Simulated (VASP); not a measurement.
Output of a VASP run:

File OSZICAR:
```
       N       E                     dE             d eps       ncg     rms          rms(c)
DAV:   1     0.744250181252E+01    0.74425E+01   -0.40258E+03  1568   0.882E+02
DAV:   2    -0.186333391558E+02   -0.26076E+02   -0.25179E+02  2200   0.130E+02
DAV:   3    -0.188938728877E+02   -0.26053E+00   -0.26055E+00  2016   0.159E+01
DAV:   4    -0.188944038229E+02   -0.53094E-03   -0.53093E-03  2432   0.622E-01
DAV:   5    -0.188944043608E+02   -0.53781E-06   -0.53676E-06  2056   0.109E-02    0.601E+00
DAV:   6    -0.173785915988E+02    0.15158E+01   -0.31476E+00  1760   0.110E+01    0.285E+00
DAV:   7    -0.171416035185E+02    0.23699E+00   -0.11277E+00  2032   0.651E+00    0.964E-01
DAV:   8    -0.171382826617E+02    0.33209E-02   -0.15253E-02  1688   0.137E+00    0.200E-01
DAV:   9    -0.171381103381E+02    0.17232E-03   -0.98580E-04  2296   0.214E-01    0.813E-02
DAV:  10    -0.171381138447E+02   -0.35066E-05   -0.14536E-05  1920   0.411E-02    0.220E-02
DAV:  11    -0.171381142558E+02   -0.41116E-06   -0.14280E-06  2152   0.116E-02    0.420E-03
DAV:  12    -0.171381142151E+02    0.40762E-07   -0.38862E-08  1480   0.183E-03
   1 F= -.18218350E+02 E0= -.18218251E+02  d E =-.182184E+02
       N       E                     dE             d eps       ncg     rms          rms(c)
DAV:   1    -0.171406169496E+02   -0.25027E-02   -0.68039E-02  2184   0.233E+00    0.171E-01
DAV:   2    -0.171392482667E+02    0.13687E-02   -0.31799E-03  1912   0.412E-01    0.857E-02
DAV:   3    -0.171389758948E+02    0.27237E-03   -0.12677E-03  1936   0.228E-01    0.247E-02
DAV:   4    -0.171389684523E+02    0.74424E-05   -0.34683E-05  1848   0.531E-02    0.937E-03
DAV:   5    -0.171389678392E+02    0.61317E-06   -0.22345E-06  1992   0.107E-02    0.358E-03
DAV:   6    -0.171389677810E+02    0.58198E-07   -0.23796E-07  1744   0.368E-03
   2 F= -.18219639E+02 E0= -.18219259E+02  d E =-.128912E-02
       N       E                     dE             d eps       ncg     rms          rms(c)
DAV:   1    -0.171396127482E+02   -0.64491E-03   -0.74283E-03  2200   0.767E-01    0.586E-02
DAV:   2    -0.171394656301E+02    0.14712E-03   -0.33918E-04  1912   0.135E-01    0.301E-02
DAV:   3    -0.171394362745E+02    0.29356E-04   -0.14184E-04  1912   0.764E-02    0.853E-03
DAV:   4    -0.171394359944E+02    0.28010E-06   -0.42574E-06  1816   0.183E-02    0.316E-03
DAV:   5    -0.171394360642E+02   -0.69783E-07   -0.26027E-07  1888   0.369E-03
   3 F= -.18219966E+02 E0= -.18219662E+02  d E =-.161535E-02
```

**OUTCAR**
```
------------------------ aborting loop because EDIFF is reached ----------------------------------------
  Edisp (eV):   -1.08053
  FORCE on cell =-STRESS in cart. coord.  units (eV):
  Direction    XX          YY          ZZ          XY          YZ          ZX
  --------------------------------------------------------------------------------------
  Total       1.99147     1.99147     1.99465    -0.00000    -0.00000    -0.00000
  in kB     136.28626   136.28621   136.50369    -0.00000    -0.00000    -0.00000
  external pressure =      136.36 kB  Pullay stress =        0.00 kB
  volume of cell :       23.41
      direct lattice vectors                 reciprocal lattice vectors
     1.463000179 -2.533990176 -0.000000000     0.341763458 -0.197317261  0.000000000
     1.463000179  2.533990176  0.000000000     0.341763458  0.197317261  0.000000000
    -0.000000000 -0.000000000  3.157570653    -0.000000000 -0.000000000  0.316699168
 POSITION                                       TOTAL-FORCE (eV/Angst)
 -----------------------------------------------------------------------------------
     -0.00000     -0.00000      3.15757         0.000000      0.000000      0.000000
      1.46300      0.84467      1.57879         0.000000      0.000000      0.000000
      1.46300     -0.84467      1.57879        -0.000000     -0.000000      0.000000
 -----------------------------------------------------------------------------------
    total drift:                                0.000000     -0.000000      0.000000
  FREE ENERGIE OF THE ION-ELECTRON SYSTEM (eV)
  ---------------------------------------------------
  free  energy   TOTEN  =       -18.2199655433 eV

  energy  without entropy=      -18.2190550696  energy(sigma->0) =      -18.21966205

 reached required accuracy - stopping structural energy minimisation
```
(Selected blocks of OUTCAR.)

**POSCAR**
```
AlB2
1
    1.4593788700    -2.5277179082     0.0000000000
    1.4593788700     2.5277179082     0.0000000000
    0.0000000000     0.0000000000     3.1732604866
Al B
1 2
Direct
  1.0000000000   1.0000000000   0.0000000000
  0.3333330000   0.6666670000   0.5000000000
  0.6666670000   0.3333330000   0.5000000000
```

Task: Reconstruct the remaining input files.

Result: Several could match; the one computed here: the input of the run itself, PBE GGA with D4 dispersion, plane waves, VASP's PBE PAW potentials (set 64).

### INCAR
```
# general
SYSTEM = AlB2
PREC   = Accurate
ENCUT  = 520
LREAL  = .False.
LASPH  = .True.

# electronic loop
EDIFF  = 1E-7
NELM   = 100
ALGO   = Normal

# smearing
ISMEAR = 1
SIGMA  = 0.1

# functional
GGA    = PE
IVDW   = 13

# ions
IBRION = 2
NSW    = 30
ISIF   = 4
EDIFFG = -0.01

# output
LWAVE  = .False.
LCHARG = .False.
```

### KPOINTS
```
Automatic mesh
0
Gamma
12 12 9
0 0 0
```

POTCAR, in this order: Al B (PBE.64 set). Program: vasp_std.

The compound is AlB2 in the AlB2 type structure. This cell is one point of a volume scan, at 0.94 of the reference volume. Symmetry was kept, so distortions that lower it aren't found. The electron count is odd and the run is not spin-polarised, which forces a metal.
